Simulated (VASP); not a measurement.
Level of theory: PBEsol GGA, VASP's PBE PAW potentials (set 64) (plane waves; VASP).

A VASP calculation is set up with these files.

File KPOINTS:
```
Regular mesh
0
G
  6 6 3
```

File POSCAR:
```
FeI2
1
    4.0662370000     0.0000000000     0.0000000000
   -2.0331180000     3.5214640000     0.0000000000
    0.0000000000     0.0000000000     7.0905880000
Fe I
1 2
Direct
  0.0000000000   0.0000000000   0.0000000000
  0.3333330000   0.6666670000   0.2271600000
  0.6666670000   0.3333330000   0.7728400000
```

### INCAR
```
SYSTEM  =  FeI2
PREC  =  Accurate; ENCUT  =  300; LREAL  =  .False.
LASPH  =  .True.
EDIFF  =  1E-6; NELM  =  100; ALGO  =  Normal
LMAXMIX  =  4
ISMEAR  =  0; SIGMA  =  0.136
GGA  =  PS
ISPIN  =  2
ISIF  =  2
LWAVE  =  .False.; LCHARG  =  .False.; LORBIT  =  11
```

POTCAR, in this order: Fe I (PBE.64 set). Program: vasp_std. The INCAR's line for the spin-polarised start is left out here.

The run wrote:

**OSZICAR**
```
       N       E                     dE             d eps       ncg     rms          rms(c)
DAV:   1     0.101437280084E+03    0.10144E+03   -0.63493E+03  1156   0.711E+02
DAV:   2    -0.489691187115E+01   -0.10633E+03   -0.10193E+03  1221   0.186E+02
DAV:   3    -0.135613997530E+02   -0.86645E+01   -0.85498E+01  1572   0.578E+01
DAV:   4    -0.138020413379E+02   -0.24064E+00   -0.24055E+00  1607   0.109E+01
DAV:   5    -0.138043508038E+02   -0.23095E-02   -0.23091E-02  1616   0.941E-01    0.109E+01
DAV:   6    -0.143072537456E+02   -0.50290E+00   -0.19730E+01  1398   0.640E+01    0.265E+01
DAV:   7    -0.125092189749E+02    0.17980E+01   -0.88781E+00  1441   0.540E+01    0.717E+00
DAV:   8    -0.126009594930E+02   -0.91741E-01   -0.77875E-01  1266   0.742E+00    0.368E+00
DAV:   9    -0.125007185081E+02    0.10024E+00   -0.39239E-01  1549   0.116E+01    0.164E+00
DAV:  10    -0.125188329668E+02   -0.18114E-01   -0.11471E-01  1672   0.298E+00    0.129E+00
DAV:  11    -0.125144354433E+02    0.43975E-02   -0.16908E-02  1531   0.223E+00    0.473E-01
DAV:  12    -0.125137640715E+02    0.67137E-03   -0.65171E-03  1691   0.108E+00    0.176E-01
DAV:  13    -0.125140031868E+02   -0.23912E-03   -0.84952E-04  1690   0.235E-01    0.780E-02
DAV:  14    -0.125141507026E+02   -0.14752E-03   -0.20073E-04  1430   0.172E-01    0.422E-02
DAV:  15    -0.125141723013E+02   -0.21599E-04   -0.29926E-05  1618   0.616E-02    0.421E-02
DAV:  16    -0.125141754098E+02   -0.31085E-05   -0.12678E-05  1359   0.376E-02    0.276E-02
DAV:  17    -0.125141740070E+02    0.14028E-05   -0.98402E-06  1618   0.502E-02    0.118E-02
DAV:  18    -0.125141738509E+02    0.15611E-06   -0.41483E-06  1074   0.241E-02
   1 F= -.12514174E+02 E0= -.12495909E+02  d E =-.365290E-01  mag=     4.0000
```

File OUTCAR:
```
------------------------ aborting loop because EDIFF is reached ----------------------------------------
  FORCE on cell =-STRESS in cart. coord.  units (eV):
  Direction    XX          YY          ZZ          XY          YZ          ZX
  --------------------------------------------------------------------------------------
  Total       -2.0000516     -2.0000509     -1.3545193     -0.0000003     -0.0000000      0.0000000
  in kB      -31.5612053    -31.5611956    -21.3745797     -0.0000045     -0.0000000      0.0000000
  external PRESSURE =     -28.1656602 kB  Pullay stress =       0.0000000 kB
  volume of cell :      101.53
      direct lattice vectors                 reciprocal lattice vectors
     4.066237000  0.000000000  0.000000000     0.245927623  0.141986366  0.000000000
    -2.033118000  3.521464000  0.000000000     0.000000000  0.283972802  0.000000000
     0.000000000  0.000000000  7.090588000     0.000000000  0.000000000  0.141032027
 POSITION                                       TOTAL-FORCE (eV/Angst)
 -----------------------------------------------------------------------------------
      0.00000      0.00000      0.00000         0.000000      0.000000      0.000000
     -0.00000      2.34764      1.61070         0.000000      0.000000     -0.360111
      2.03312      1.17382      5.47989        -0.000000     -0.000000      0.360111
 -----------------------------------------------------------------------------------
    total drift:                                0.000000     -0.000000      0.000000
  FREE ENERGIE OF THE ION-ELECTRON SYSTEM (eV)
  ---------------------------------------------------
  free  energy   TOTEN  =       -12.5141738509 eV

  energy  without entropy=      -12.4776448725  energy(sigma->0) =      -12.49590936

 total charge

# of ion       s       p       d       tot
------------------------------------------
    1        0.290   0.267   6.038   6.594
    2        1.510   2.742   0.024   4.277
    3        1.510   2.742   0.024   4.277
--------------------------------------------------
tot          3.311   5.751   6.086  15.148

 magnetization (x)

# of ion       s       p       d       tot
------------------------------------------
    1        0.023   0.020   3.360   3.403
    2        0.010   0.151   0.001   0.162
    3        0.010   0.151   0.001   0.162
--------------------------------------------------
tot          0.043   0.321   3.362   3.726
```
(Selected blocks of OUTCAR.)

File OUTCAR:
```
 val. band max:        3.3773226428   @ k =   0.1667   0.0000   0.0000

 cond. band min:       3.3793580159   @ k =   0.0000   0.1667   0.3333


 Fermi energy:         3.3774091460

 spin component 1

 k-point     1 :       0.0000    0.0000    0.0000
  band No.  band energies     occupation
      1     -10.2155      1.00000
      2      -9.4527      1.00000
      3      -1.7920      1.00000
      4      -0.6745      1.00000
      5      -0.6744      1.00000
      6       0.3453      1.00000
      7       0.3698      1.00000
      8       0.3699      1.00000
      9       1.9449      1.00000
     10       2.1138      1.00000
     11       2.1138      1.00000
     12       2.8776      1.00000
     13       2.8776      1.00000
     14       5.9584      0.00000
     15       7.0916      0.00000
     16       9.1052      0.00000
     17       9.1052      0.00000

 k-point     2 :       0.1667    0.0000    0.0000
  band No.  band energies     occupation
      1     -10.0529      1.00000
      2      -9.3792      1.00000
      3      -1.5736      1.00000
      4      -0.8026      1.00000
      5      -0.6333      1.00000
      6       0.0328      1.00000
      7       0.3059      1.00000
      8       0.3411      1.00000
      9       1.2206      1.00000
     10       1.7778      1.00000
     11       1.8081      1.00000
     12       2.3466      1.00000
     13       2.8394      1.00000
     14       6.8926      0.00000
     15       7.7151      0.00000
     16       8.6397      0.00000
     17       9.5739      0.00000

 k-point     3 :       0.3333   -0.0000    0.0000
  band No.  band energies     occupation
      1      -9.6651      1.00000
      2      -9.2477      1.00000
      3      -1.4669      1.00000
      4      -0.9557      1.00000
      5      -0.7094      1.00000
      6      -0.5732      1.00000
      7       0.2859      1.00000
      8       0.2978      1.00000
      9       0.4994      1.00000
...
```

At this cut-off the stress carries a Pulay error, which pulls relaxed volumes low. The run is ferromagnetic, with one Fe per cell, while real FeI2 orders antiferromagnetically at low temperature. It ends as a metal: the printed band edges are only the mesh levels on either side of the Fermi energy, not a gap. Real FeI2 is an insulator, which this GGA without a Hubbard U misses here. Unless said otherwise, spin-orbit coupling is left out, though it shifts the bands of the heavy elements here.

The structure comes from a computed database's FeI2 entry (P-3m1); how it stands against other phases isn't given here. The cell was not relaxed at this level. The run is one of a series of settings (GGA = PS, POTCAR Fe I (PBE.64 set) against the base run), some of them coarse on purpose.
